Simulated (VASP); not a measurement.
## The AlGaN alloy from ordered cells

How do cell and gap change as Al replaces Ga in AlGaN? Each composition is one ordered cell with 8 mixed sites.

Method: LDA; plane waves and PAW (Al, Ga_d, N); cell typed or built by script, in the first sound run; inputs show where later runs differ, in VASP 6.6.1.

## Step 1: Starting point

It takes space group P3m1 (No. 156, trigonal). Conventional cell: a = 6.320 Å, b = 6.320 Å, c = 5.109 Å, α = 90.00°, β = 90.00°, γ = 120.00°. Nearest to Al lie 4 N at 1.93 Å. Nearest to Ga lie 4 N at 1.93 Å. Nearest to N lie 1 Al at 1.93 Å and 3 Ga at 1.93 Å. N has 4 Ga at 1.93 Å nearest. 3 of 8 Ga sites hold Al, ordered to mimic a random alloy; start cell by Vegard's rule. Farther neighbours and most contacts between anions are not listed.

## Step 2: Relax the crystal, LDA

One member in full, x = 0.375: cell and atoms relax from a start by Vegard's rule.

This step took 2 runs in a row; the last is shown.

Level: LDA; plane waves and PAW (Al, Ga_d, N); cell typed or built by script.

INCAR

```
SYSTEM = Al3Ga5N8
PREC = Accurate
ENCUT = 520
EDIFF = 1E-06
NELM = 120
ISMEAR = 0
SIGMA = 0.02
LREAL = .FALSE.
ALGO = Normal
GGA = CA
NBANDS = 73
LORBIT = 11
LWAVE = .FALSE.
LCHARG = .FALSE.
KPAR = 8
IBRION = 2
NSW = 60
ISIF = 3
EDIFFG = -0.015
POTIM = 0.4
```

POSCAR

```
Al3Ga5N8
1.0
    6.2630254254      0.0000000000      0.0000000000
   -3.1315127127      5.4239391247      0.0000000000
    0.0000000000      0.0000000000      5.0833151606
Al Ga N
3 5 8
Direct
    0.1669485720      0.3330514280      0.9986119005
    0.1669485720      0.8338971440      0.9986119005
    0.6661028560      0.3330514280      0.9986119005
    0.6666666667      0.8333333333      0.9992426631
    0.3333333333      0.1666666667      0.5006220454
    0.3316565059      0.6658282530      0.5003856943
    0.8341717470      0.1683434941      0.5003856943
    0.8341717470      0.6658282530      0.5003856943
    0.1669644025      0.3330355975      0.3694313811
    0.1669644025      0.8339288049      0.3694313811
    0.6660711951      0.3330355975      0.3694313811
    0.6666666667      0.8333333333      0.3800203663
    0.3333333333      0.1666666667      0.8844145552
    0.3264462537      0.6632231269      0.8821378141
    0.8367768731      0.1735537463      0.8821378141
    0.8367768731      0.6632231269      0.8821378141
```

KPOINTS

```
Automatic mesh
0
Gamma
4 4 5
0 0 0
```

The projector-augmented-wave data sets are Al, Ga_d and N (LDA family, release 64).

The run is started by

```
$ mpirun -np 8 vasp_std
```

Log:

```text
[banner, memory and clock lines left out]
running    8 mpi-ranks, on    1 nodes
[...]
|                                                                             |
|           W    W    AA    RRRRR   N    N  II  N    N   GGGG   !!!           |
|           W    W   A  A   R    R  NN   N  II  NN   N  G    G  !!!           |
|           W    W  A    A  R    R  N N  N  II  N N  N  G       !!!           |
|           W WW W  AAAAAA  RRRRR   N  N N  II  N  N N  G  GGG   !            |
|           WW  WW  A    A  R   R   N   NN  II  N   NN  G    G                |
|           W    W  A    A  R    R  N    N  II  N    N   GGGG   !!!           |
|                                                                             |
|     For optimal performance we recommend to set                             |
|       NCORE = 2 up to number-of-cores-per-socket                            |
|     NCORE specifies how many cores store one orbital (NPAR=cpu/NCORE).      |
|     This setting can greatly improve the performance of VASP for DFT.       |
[...]
DAV:   2     0.240691895631E+03   -0.12265E+04   -0.11347E+04  2068   0.767E+02
DAV:   3    -0.103714402592E+03   -0.34441E+03   -0.32706E+03  2511   0.248E+02
DAV:   4    -0.135682350752E+03   -0.31968E+02   -0.31542E+02  2432   0.811E+01
[...]
DAV:  14    -0.118945372990E+03    0.38588E-06   -0.39966E-05  3000   0.146E-01    0.964E-03
DAV:  15    -0.118945373077E+03   -0.87515E-07   -0.11462E-05  3024   0.598E-02    0.453E-03
DAV:  16    -0.118945373411E+03   -0.33391E-06   -0.55790E-06  2056   0.268E-02
   1 F= -.11894537E+03 E0= -.11894537E+03  d E =-.118945E+03
[...]
N       E                     dE             d eps       ncg     rms          rms(c)
DAV:   1    -0.118945394495E+03   -0.21418E-04   -0.46455E-03  2192   0.294E-01    0.163E-02
DAV:   2    -0.118945404774E+03   -0.10279E-04   -0.16924E-04  2760   0.898E-02    0.917E-03
DAV:   3    -0.118945403304E+03    0.14698E-05   -0.14877E-05  2640   0.266E-02    0.367E-03
DAV:   4    -0.118945403051E+03    0.25331E-06   -0.15139E-06  1576   0.282E-02
   2 F= -.11894540E+03 E0= -.11894540E+03  d E =-.296402E-04
 trial-energy change:   -0.000030  1 .order   -0.000029   -0.000044   -0.000015
 step:   1.5025(harm=  1.5025)  dis= 0.00097  next Energy=  -118.945406 (dE=-0.329E-04)
 reached required accuracy - stopping structural energy minimisation
```

Wall time 73 s (8 MPI ranks of Intel Xeon Platinum 8488C (Sapphire Rapids), shared host); peak memory 2.9 GiB; 9.6 min of CPU time.

Lines that name or quote the potential files are left out of all logs, and their timing lines are given in words.

From OUTCAR (step 2):

```text
  Total        0.0112122      0.0112122      0.0109741     -0.0000000      0.0000000     -0.0000000
  in kB        0.1040331      0.1040331      0.1018237     -0.0000000      0.0000000     -0.0000000
  external PRESSURE =       0.1032966 kB  Pullay stress =       0.0000000 kB

 POSITION                                       TOTAL-FORCE (eV/Angst)
 -----------------------------------------------------------------------------------
      0.00268      1.80635      5.07615        -0.000962      0.000556     -0.002314
     -1.56569      4.52286      5.07615        -0.000000     -0.001111     -0.002314
      3.12870      1.80635      5.07615         0.000962      0.000556     -0.002314
      1.56569      4.51976      5.08035        -0.000000      0.000000      0.009557
      1.56569      0.90395      2.54471        -0.000000      0.000000     -0.003999
     -0.00806      3.61116      2.54382         0.001319      0.000761      0.002417
      4.69707      0.91326      2.54382        -0.000000     -0.001523      0.002417
      3.13944      3.61116      2.54382        -0.001319      0.000761      0.002417
      0.00267      1.80636      1.87790        -0.000704      0.000406     -0.003992
     -1.56569      4.52285      1.87790        -0.000000     -0.000813     -0.003992
      3.12871      1.80636      1.87790         0.000704      0.000406     -0.003992
      1.56569      4.51976      1.93195        -0.000000      0.000000      0.007663
      1.56569      0.90395      4.49596        -0.000000      0.000000     -0.004748
     -0.03207      3.59729      4.48463         0.002384      0.001376      0.001064
      4.69707      0.94098      4.48463         0.000000     -0.002753      0.001064
      3.16345      3.59729      4.48463        -0.002384      0.001376      0.001064
 -----------------------------------------------------------------------------------
    total drift:                               -0.000000     -0.000003     -0.000790

  FREE ENERGIE OF THE ION-ELECTRON SYSTEM (eV)
  ---------------------------------------------------
  free  energy   TOTEN  =      -118.9454030512 eV

  energy  without entropy=     -118.9454030512  energy(sigma->0) =     -118.94540305

 reached required accuracy - stopping structural energy minimisation

[... 3 further parts left out ...]
[key lines of the parts left out:]
E-fermi :   5.7821
```

Read from the output:

| Property | Result |
| --- | --- |
| energy(sigma→0) of the program | -118.9454 eV |
| stress, compression positive | xx, yy, zz 0.01, 0.01, 0.01 GPa |
| volume | 172.675 Å³ |
| ionic steps | 2 |

## Step 3: Gap at another level, TB-mBJ

The relaxed cell is solved again at a level better suited to gaps.

Level: TB-mBJ; plane waves and PAW (Al, Ga_d, N); cell typed or built by script.

INCAR

```
SYSTEM = Al3Ga5N8
PREC = Accurate
ENCUT = 520
EDIFF = 1E-06
NELM = 150
ISMEAR = 0
SIGMA = 0.02
LREAL = .FALSE.
ALGO = Normal
METAGGA = MBJ
LASPH = .TRUE.
NBANDS = 62
LWAVE = .FALSE.
LCHARG = .FALSE.
KPAR = 8
```

POSCAR

```
Al3Ga5N8
1.0
    6.2627644049      0.0000000000      0.0000000000
   -3.1313822025      5.4237130743      0.0000000000
    0.0000000000      0.0000000000      5.0835575832
Al Ga N
3 5 8
Direct
    0.1669523770      0.3330476230      0.9985422958
    0.1669523770      0.8339047541      0.9985422958
    0.6660952459      0.3330476230      0.9985422958
    0.6666666667      0.8333333333      0.9993691308
    0.3333333333      0.1666666667      0.5005766691
    0.3316174165      0.6658087083      0.5004008317
    0.8341912917      0.1683825835      0.5004008317
    0.8341912917      0.6658087083      0.5004008317
    0.1669511008      0.3330488992      0.3694069898
    0.1669511008      0.8339022014      0.3694069898
    0.6660977986      0.3330488992      0.3694069898
    0.6666666667      0.8333333333      0.3800397576
    0.3333333333      0.1666666667      0.8844121887
    0.3265057808      0.6632528904      0.8821839673
    0.8367471096      0.1734942192      0.8821839673
    0.8367471096      0.6632528904      0.8821839673
```

KPOINTS is that of step 2.

The run is started by

```
$ mpirun -np 8 vasp_std
```

Log:

```text
[banner, memory and clock lines left out]
running    8 mpi-ranks, on    1 nodes
[...]
[... a notice as in an earlier step ...]

|                                                                             |
|               ----> ADVICE to this user running VASP <----                  |
|                                                                             |
|     You enforced a specific xc type in the INCAR file but a different       |
|     [... a line on the potential file left out ...]
|     I HOPE YOU KNOW WHAT YOU ARE DOING!                                     |
|                                                                             |

 LDA part: xc-table for (None), standard interpolation
 POSCAR, INCAR and KPOINTS ok, starting setup
[...]
entering main loop
       N       E                     dE             d eps       ncg     rms          rms(c)
DAV:   1     0.146372565606E+04    0.14637E+04   -0.50129E+04  1872   0.294E+03
DAV:   2     0.167293008770E+03   -0.12964E+04   -0.12688E+04  1896   0.848E+02
DAV:   3    -0.196128425413E+03   -0.36342E+03   -0.35270E+03  2112   0.275E+02
DAV:   4    -0.233602180285E+03   -0.37474E+02   -0.37295E+02  2168   0.950E+01
[...]
DAV:  61    -0.197562657226E+03    0.37711E-04   -0.12319E-10   940   0.772E-05    0.153E-05
DAV:  62    -0.197562651155E+03    0.60717E-05   -0.84300E-11   934   0.522E-05    0.132E-05
DAV:  63    -0.197562651352E+03   -0.19709E-06   -0.54086E-11   940   0.391E-05
   1 F= -.19756265E+03 E0= -.19756265E+03  d E =-.775305E-28
```

The job ended after 4.4 min (8 MPI ranks; peak memory 3.6 GiB).

OUTCAR, selected parts (step 3):

```text
  Total     -492.2139353   -492.2139356   -492.6130577      0.0000000     -0.0000000      0.0000000
  in kB    -4567.0309963  -4567.0309993  -4570.7342729      0.0000000     -0.0000000      0.0000000
  external PRESSURE =   -4568.2654228 kB  Pullay stress =       0.0000000 kB

 POSITION                                       TOTAL-FORCE (eV/Angst)
 -----------------------------------------------------------------------------------
      0.00268      1.80635      5.07615        -0.274820      0.158667      0.403919
     -1.56569      4.52286      5.07615         0.000000     -0.317334      0.403919
      3.12870      1.80635      5.07615         0.274820      0.158667      0.403919
      1.56569      4.51976      5.08035         0.000000      0.000000      0.761392
      1.56569      0.90395      2.54471         0.000000     -0.000000     -0.611145
     -0.00806      3.61116      2.54382         0.073154      0.042236     -0.281101
      4.69707      0.91326      2.54382         0.000000     -0.084471     -0.281101
      3.13944      3.61116      2.54382        -0.073154      0.042236     -0.281101
      0.00267      1.80636      1.87790         0.025145     -0.014517     -0.989669
     -1.56569      4.52285      1.87790        -0.000000      0.029035     -0.989669
      3.12871      1.80636      1.87790        -0.025145     -0.014517     -0.989669
      1.56569      4.51976      1.93195         0.000000      0.000000     -0.030432
      1.56569      0.90395      4.49596         0.000000     -0.000000      0.786641
     -0.03207      3.59729      4.48463        -0.729982     -0.421455      0.564698
      4.69707      0.94098      4.48463        -0.000000      0.842911      0.564698
      3.16345      3.59729      4.48463         0.729982     -0.421455      0.564698
 -----------------------------------------------------------------------------------
    total drift:                                0.000004     -0.000008      1.176291

  FREE ENERGIE OF THE ION-ELECTRON SYSTEM (eV)
  ---------------------------------------------------
  free  energy   TOTEN  =      -197.5626513517 eV

  energy  without entropy=     -197.5626513517  energy(sigma->0) =     -197.56265135

[... 3 further parts left out ...]
[key lines of the parts left out:]
E-fermi :   6.4450
```

## Step 4: Gap at another level, HSE06

The relaxed cell is solved again at a level better suited to gaps.

Level: HSE06; plane waves and PAW (Al, Ga_d, N); cell typed or built by script.

INCAR

```
SYSTEM = Al3Ga5N8
PREC = Accurate
ENCUT = 520
EDIFF = 1E-05
NELM = 100
ISMEAR = 0
SIGMA = 0.02
LREAL = .FALSE.
ALGO = Normal
LHFCALC = .TRUE.
AEXX = 0.25
GGA = PE
HFSCREEN = 0.2
LASPH = .TRUE.
NBANDS = 62
PRECFOCK = Fast
LWAVE = .FALSE.
LCHARG = .FALSE.
KPAR = 2
NCORE = 4
```

POSCAR is that of step 3.

KPOINTS

```
Automatic mesh
0
Gamma
3 3 3
0 0 0
```

The run is started by

```
$ mpirun -np 8 vasp_std
```

Log:

```text
[banner, memory and clock lines left out]
running    8 mpi-ranks, on    1 nodes
[...]
[... a notice as in an earlier step ...]

 LDA part: xc-table for (Slater+PW92), standard interpolation
 found WAVECAR, reading the header
 POSCAR, INCAR and KPOINTS ok, starting setup
[...]
reading WAVECAR
 the WAVECAR file was read successfully
 initial charge from wavefunction
 entering main loop
       N       E                     dE             d eps       ncg     rms          rms(c)
DAV:   1    -0.126370394475E+03   -0.12637E+03   -0.10136E+01  1280   0.435E+01    0.117E+01
DAV:   2    -0.126387548338E+03   -0.17154E-01   -0.10913E+00  1204   0.122E+01    0.101E+01
DAV:   3    -0.126362799710E+03    0.24749E-01   -0.19759E-01  1232   0.336E+00    0.795E+00
DAV:   4    -0.126358002036E+03    0.47977E-02   -0.35927E-02  1112   0.111E+00    0.500E+00
[...]
DAV:   8    -0.126355516054E+03    0.67676E-04   -0.23901E-05   616   0.545E-02    0.631E-01
DAV:   9    -0.126355492074E+03    0.23980E-04   -0.18717E-05   560   0.397E-02    0.368E-01
DAV:  10    -0.126355485318E+03    0.67563E-05   -0.12826E-05   568   0.360E-02
   1 F= -.12635549E+03 E0= -.12635549E+03  d E =-.232066E-19
```

The job ended after 35 min (8 MPI ranks; peak memory 2.4 GiB; 4.6 h of CPU time).

OUTCAR, selected parts (step 4):

```text
  LATTYP: Found a hexagonal cell.
 ALAT       =     6.2627644049
 C/A-ratio  =     0.8117114511

 Subroutine GETGRP returns: Found  6 space group operations
 (whereof  2 operations were pure point group operations)

The static configuration has the point symmetry C_1h.
 The point group associated with its full space group is C_3v.

 Found      7 irreducible k-points:

   k-points           NKPTS =      7   k-points in BZ     NKDIM =     27   number of bands    NBANDS=     62

   dimension x,y,z NGX =    48 NGY =   48 NGZ =   40
   dimension x,y,z NGXF=    96 NGYF=   96 NGZF=   80

   ENCUT  =  520.0 eV  38.22 Ry    6.18 a.u.  11.64 11.64  9.45*2*pi/ulx,y,z

   NELECT =     114.0000    total number of electrons

  exchange ACFDT corr.  =         0.00000000  see jH, gK, PRB 81, 115126

 E-fermi :   5.2022

 k-point     1 :       0.0000    0.0000    0.0000
  band No.  band energies     occupation
    ...
     53       4.1724      2.00000
     54       4.1724      2.00000
     55       4.9767      2.00000
     56       5.0788      2.00000
     57       5.0788      2.00000
     58       9.2539      0.00000
     59      11.4687      0.00000
     60      11.7527      0.00000
     61      11.7527      0.00000
     62      11.9057      0.00000

 k-point     2 :       0.3333    0.0000    0.0000
  band No.  band energies     occupation
    ...
     53       3.4482      2.00000
     54       3.8101      2.00000
     55       4.3232      2.00000
     56       4.7382      2.00000
     57       4.8341      2.00000
     58      10.6978      0.00000
     59      11.9506      0.00000
     60      12.1032      0.00000
     61      12.1876      0.00000
     62      12.7764      0.00000

 POSITION                                       TOTAL-FORCE (eV/Angst)
 -----------------------------------------------------------------------------------
      0.00268      1.80635      5.07615        -0.038466      0.022209      0.044878
     -1.56569      4.52286      5.07615         0.000000     -0.044417      0.044878
      3.12870      1.80635      5.07615         0.038466      0.022209      0.044878
      1.56569      4.51976      5.08035         0.000000     -0.000000      0.028085
      1.56569      0.90395      2.54471         0.000000      0.000000     -0.081818
     -0.00806      3.61116      2.54382        -0.007558     -0.004363     -0.055809
      4.69707      0.91326      2.54382        -0.000000      0.008727     -0.055809
      3.13944      3.61116      2.54382         0.007558     -0.004363     -0.055809
      0.00267      1.80636      1.87790         0.002719     -0.001570     -0.100818
     -1.56569      4.52285      1.87790        -0.000000      0.003140     -0.100818
      3.12871      1.80636      1.87790        -0.002719     -0.001570     -0.100818
      1.56569      4.51976      1.93195         0.000000     -0.000000      0.044814
      1.56569      0.90395      4.49596         0.000000      0.000000      0.092030
     -0.03207      3.59729      4.48463        -0.087441     -0.050484      0.084046
      4.69707      0.94098      4.48463        -0.000000      0.100968      0.084046
      3.16345      3.59729      4.48463         0.087441     -0.050484      0.084046
 -----------------------------------------------------------------------------------
    total drift:                                0.000185     -0.000082      0.001247

  FREE ENERGIE OF THE ION-ELECTRON SYSTEM (eV)
  ---------------------------------------------------
  free  energy   TOTEN  =      -126.3554853182 eV

  energy  without entropy=     -126.3554853182  energy(sigma->0) =     -126.35548532

[... 1 part as in an earlier step ...]

[... 7 further parts left out ...]
```

Read from the output:

```
energy(sigma→0) of the program : -126.3555 eV
```

(Part 1 of 2 ends here.)

[Lines on the potential files, build, host, timing and source positions are cut from VASP's logs without a mark.]

[Logs are printed without paths, hosts, clocks, repeated set-up lines and the standing remarks that a program may print on its own settings, such as how far it seeks lower states.]

[Hosts, paths, dates, database ids (printed as entryN), source tags and the programs' standing remarks are cut or masked in the printed files.]

[In band tables of VASP the shares of atoms and orbitals are scaled to a sum of 1 inside the atoms' spheres.]
